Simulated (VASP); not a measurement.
OSZICAR of a VASP run on PbSe:

OSZICAR:
```
...
DAV:   2    -0.644654420915E+02   -0.19777E+00   -0.20670E+00  2440   0.560E+00    0.386E-01
DAV:   3    -0.644638225511E+02    0.16195E-02   -0.26083E-02  2328   0.729E-01    0.266E-01
DAV:   4    -0.644628646902E+02    0.95786E-03   -0.33218E-03  2248   0.278E-01    0.140E-01
DAV:   5    -0.644627246260E+02    0.14006E-03   -0.99747E-04  2112   0.154E-01    0.405E-02
DAV:   6    -0.644627771284E+02   -0.52502E-04   -0.22102E-04  2256   0.594E-02    0.266E-02
DAV:   7    -0.644627991494E+02   -0.22021E-04   -0.35811E-05  1512   0.259E-02    0.156E-02
DAV:   8    -0.644628141307E+02   -0.14981E-04   -0.44750E-06  1208   0.969E-03    0.856E-03
DAV:   9    -0.644628322845E+02   -0.18154E-04   -0.70842E-06  1216   0.107E-02    0.158E-03
DAV:  10    -0.644628414701E+02   -0.91856E-05   -0.20596E-06  1168   0.613E-03
   4 F= -.64462841E+02 E0= -.64462841E+02  d E =-.554223E+00
       N       E                     dE             d eps       ncg     rms          rms(c)
DAV:   1    -0.644545470689E+02    0.82852E-02   -0.38020E+00  1872   0.474E+00    0.299E-01
DAV:   2    -0.644652862417E+02   -0.10739E-01   -0.11916E-01  2440   0.150E+00    0.118E-01
DAV:   3    -0.644652171116E+02    0.69130E-04   -0.17389E-03  2416   0.196E-01    0.806E-02
DAV:   4    -0.644651365991E+02    0.80513E-04   -0.26116E-04  2144   0.785E-02    0.388E-02
DAV:   5    -0.644651276843E+02    0.89148E-05   -0.77716E-05  2000   0.420E-02
   5 F= -.64465128E+02 E0= -.64465128E+02  d E =-.556510E+00
       N       E                     dE             d eps       ncg     rms          rms(c)
DAV:   1    -0.644188082272E+02    0.46328E-01   -0.24366E+01  1888   0.117E+01    0.828E-01
DAV:   2    -0.645129529045E+02   -0.94145E-01   -0.10038E+00  2424   0.398E+00    0.283E-01
DAV:   3    -0.645120395795E+02    0.91333E-03   -0.13480E-02  2472   0.542E-01    0.193E-01
DAV:   4    -0.645115363593E+02    0.50322E-03   -0.16087E-03  2216   0.192E-01    0.104E-01
DAV:   5    -0.645114300968E+02    0.10626E-03   -0.65393E-04  2216   0.129E-01    0.331E-02
DAV:   6    -0.645114411813E+02   -0.11085E-04   -0.91530E-05  1856   0.377E-02    0.179E-02
DAV:   7    -0.645114500115E+02   -0.88302E-05   -0.23086E-05  1408   0.183E-02
   6 F= -.64511450E+02 E0= -.64511450E+02  d E =-.463223E-01
       N       E                     dE             d eps       ncg     rms          rms(c)
DAV:   1    -0.643830963182E+02    0.12834E+00   -0.38656E+01  1888   0.149E+01    0.106E+00
DAV:   2    -0.645407768971E+02   -0.15768E+00   -0.16641E+00  2448   0.492E+00    0.343E-01
DAV:   3    -0.645396748249E+02    0.11021E-02   -0.22423E-02  2432   0.673E-01    0.238E-01
DAV:   4    -0.645389678794E+02    0.70695E-03   -0.24086E-03  2360   0.231E-01    0.132E-01
DAV:   5    -0.645388100423E+02    0.15784E-03   -0.91873E-04  2088   0.151E-01    0.432E-02
DAV:   6    -0.645388286617E+02   -0.18619E-04   -0.16246E-04  2056   0.506E-02    0.240E-02
DAV:   7    -0.645388418867E+02   -0.13225E-04   -0.36971E-05  1584   0.207E-02    0.110E-02
DAV:   8    -0.645388408372E+02    0.10496E-05   -0.14233E-05  1080   0.252E-02
   7 F= -.64538841E+02 E0= -.64538841E+02  d E =-.737132E-01
       N       E                     dE             d eps       ncg     rms          rms(c)
DAV:   1    -0.645362488757E+02    0.25930E-02   -0.14444E+00  1856   0.279E+00    0.180E-01
DAV:   2    -0.645396395868E+02   -0.33907E-02   -0.36616E-02  2464   0.772E-01    0.518E-02
DAV:   3    -0.645396232082E+02    0.16379E-04   -0.72771E-04  2376   0.109E-01    0.375E-02
DAV:   4    -0.645396093042E+02    0.13904E-04   -0.56649E-05  1880   0.331E-02    0.208E-02
DAV:   5    -0.645396092848E+02    0.19474E-07   -0.41381E-05  1744   0.284E-02
   8 F= -.64539609E+02 E0= -.64539609E+02  d E =-.744816E-01
       N       E                     dE             d eps       ncg     rms          rms(c)
DAV:   1    -0.645370851036E+02    0.25242E-02   -0.23245E+00  1904   0.353E+00    0.204E-01
DAV:   2    -0.645426280090E+02   -0.55429E-02   -0.62079E-02  2472   0.106E+00    0.871E-02
DAV:   3    -0.645426010411E+02    0.26968E-04   -0.12450E-03  2232   0.160E-01    0.618E-02
DAV:   4    -0.645425696270E+02    0.31414E-04   -0.12419E-04  2056   0.470E-02    0.395E-02
DAV:   5    -0.645425597884E+02    0.98386E-05   -0.49676E-05  1760   0.362E-02
   9 F= -.64542560E+02 E0= -.64542560E+02  d E =-.295050E-02
       N       E                     dE             d eps       ncg     rms          rms(c)
DAV:   1    -0.645419610947E+02    0.60853E-03   -0.55090E-01  1904   0.171E+00    0.913E-02
DAV:   2    -0.645430232079E+02   -0.10621E-02   -0.11713E-02  2480   0.419E-01    0.352E-02
DAV:   3    -0.645430299985E+02   -0.67906E-05   -0.28654E-04  2112   0.654E-02    0.251E-02
DAV:   4    -0.645430270226E+02    0.29759E-05   -0.23652E-05  1528   0.177E-02
  10 F= -.64543027E+02 E0= -.64543027E+02  d E =-.341774E-02
       N       E                     dE             d eps       ncg     rms          rms(c)
DAV:   1    -0.645425410792E+02    0.48892E-03   -0.78333E-01  1832   0.218E+00    0.151E-01
DAV:   2    -0.645446248100E+02   -0.20837E-02   -0.22260E-02  2328   0.589E-01    0.563E-02
DAV:   3    -0.645445972776E+02    0.27532E-04   -0.36074E-04  2232   0.814E-02    0.462E-02
DAV:   4    -0.645445934392E+02    0.38384E-05   -0.69331E-05  1544   0.276E-02
  11 F= -.64544593E+02 E0= -.64544593E+02  d E =-.156642E-02
       N       E                     dE             d eps       ncg     rms          rms(c)
DAV:   1    -0.645250342734E+02    0.19563E-01   -0.70062E+00  1840   0.656E+00    0.481E-01
DAV:   2    -0.645490333721E+02   -0.23999E-01   -0.26055E-01  2360   0.222E+00    0.203E-01
DAV:   3    -0.645485860075E+02    0.44736E-03   -0.33136E-03  2368   0.289E-01    0.157E-01
DAV:   4    -0.645484710964E+02    0.11491E-03   -0.70736E-04  1992   0.106E-01    0.954E-02
DAV:   5    -0.645484473638E+02    0.23733E-04   -0.15963E-04  2264   0.640E-02    0.420E-02
DAV:   6    -0.645484584360E+02   -0.11072E-04   -0.69146E-05  1968   0.409E-02    0.626E-03
DAV:   7    -0.645484615086E+02   -0.30726E-05   -0.89017E-06  1080   0.135E-02
  12 F= -.64548462E+02 E0= -.64548462E+02  d E =-.543449E-02
       N       E                     dE             d eps       ncg     rms          rms(c)
DAV:   1    -0.644383366520E+02    0.11012E+00   -0.27932E+01  1840   0.133E+01    0.101E+00
DAV:   2    -0.645545948900E+02   -0.11626E+00   -0.12439E+00  2336   0.457E+00    0.407E-01
DAV:   3    -0.645530534993E+02    0.15414E-02   -0.14486E-02  2288   0.595E-01    0.314E-01
DAV:   4    -0.645526097609E+02    0.44374E-03   -0.29596E-03  2104   0.219E-01    0.190E-01
DAV:   5    -0.645525114473E+02    0.98314E-04   -0.50769E-04  2328   0.114E-01    0.938E-02
DAV:   6    -0.645525297254E+02   -0.18278E-04   -0.28776E-04  2168   0.873E-02    0.129E-02
DAV:   7    -0.645525415303E+02   -0.11805E-04   -0.44310E-05  1552   0.248E-02    0.137E-02
DAV:   8    -0.645525436734E+02   -0.21432E-05   -0.22980E-06  1064   0.793E-03
  13 F= -.64552544E+02 E0= -.64552544E+02  d E =-.951665E-02
       N       E                     dE             d eps       ncg     rms          rms(c)
DAV:   1    -0.645503176402E+02    0.22239E-02   -0.17704E+00  1936   0.313E+00    0.146E-01
DAV:   2    -0.645541377062E+02   -0.38201E-02   -0.41073E-02  2504   0.879E-01    0.683E-02
DAV:   3    -0.645541119508E+02    0.25755E-04   -0.67618E-04  2336   0.118E-01    0.481E-02
DAV:   4    -0.645540941689E+02    0.17782E-04   -0.67018E-05  1848   0.369E-02    0.308E-02
DAV:   5    -0.645540929609E+02    0.12080E-05   -0.37276E-05  1392   0.344E-02
  14 F= -.64554093E+02 E0= -.64554093E+02  d E =-.154929E-02
       N       E                     dE             d eps       ncg     rms          rms(c)
DAV:   1    -0.645057656801E+02    0.48328E-01   -0.15800E+01  1944   0.949E+00    0.510E-01
DAV:   2    -0.645576529848E+02   -0.51887E-01   -0.55517E-01  2520   0.322E+00    0.244E-01
DAV:   3    -0.645570975007E+02    0.55548E-03   -0.60246E-03  2176   0.419E-01    0.168E-01
DAV:   4    -0.645568124411E+02    0.28506E-03   -0.89458E-04  2264   0.154E-01    0.105E-01
DAV:   5    -0.645567368322E+02    0.75609E-04   -0.35271E-04  2208   0.115E-01    0.430E-02
DAV:   6    -0.645567480397E+02   -0.11208E-04   -0.12489E-04  2256   0.600E-02    0.106E-02
DAV:   7    -0.645567507140E+02   -0.26742E-05   -0.10079E-05  1144   0.173E-02
  15 F= -.64556751E+02 E0= -.64556751E+02  d E =-.420704E-02
       N       E                     dE             d eps       ncg     rms          rms(c)
DAV:   1    -0.645548057683E+02    0.19423E-02   -0.11039E+00  1936   0.247E+00    0.111E-01
DAV:   2    -0.645569621368E+02   -0.21564E-02   -0.23053E-02  2496   0.630E-01    0.468E-02
DAV:   3    -0.645569592874E+02    0.28494E-05   -0.42242E-04  2240   0.873E-02    0.336E-02
DAV:   4    -0.645569529204E+02    0.63670E-05   -0.36232E-05  1648   0.251E-02
  16 F= -.64556953E+02 E0= -.64556953E+02  d E =-.440925E-02
       N       E                     dE             d eps       ncg     rms          rms(c)
DAV:   1    -0.645536113584E+02    0.33479E-02   -0.15859E+00  1824   0.315E+00    0.222E-01
DAV:   2    -0.645581253374E+02   -0.45140E-02   -0.48316E-02  2376   0.909E-01    0.813E-02
DAV:   3    -0.645580483330E+02    0.77004E-04   -0.77401E-04  2288   0.120E-01    0.660E-02
DAV:   4    -0.645580338918E+02    0.14441E-04   -0.14399E-04  1760   0.429E-02    0.396E-02
DAV:   5    -0.645580292483E+02    0.46435E-05   -0.31710E-05  1528   0.279E-02
  17 F= -.64558029E+02 E0= -.64558029E+02  d E =-.107633E-02
```

### Question
Which electronic solver shows in the log?

### Answer
It is blocked Davidson (ALGO = Normal, or the opening steps of other solvers). The INCAR had ALGO = Normal.

### Question
Can the final energy be trusted as converged?

### Answer
The run converged. It stopped with EDIFF = 1E-5, NELM = 100, NSW = 50 and EDIFFG = -0.03 after 17 ionic steps (PBE GGA, plane waves, VASP's PBE PAW potentials (set 64)).

The cell is a thin slab with vacuum, built from PbSe (rock salt): (110) face.
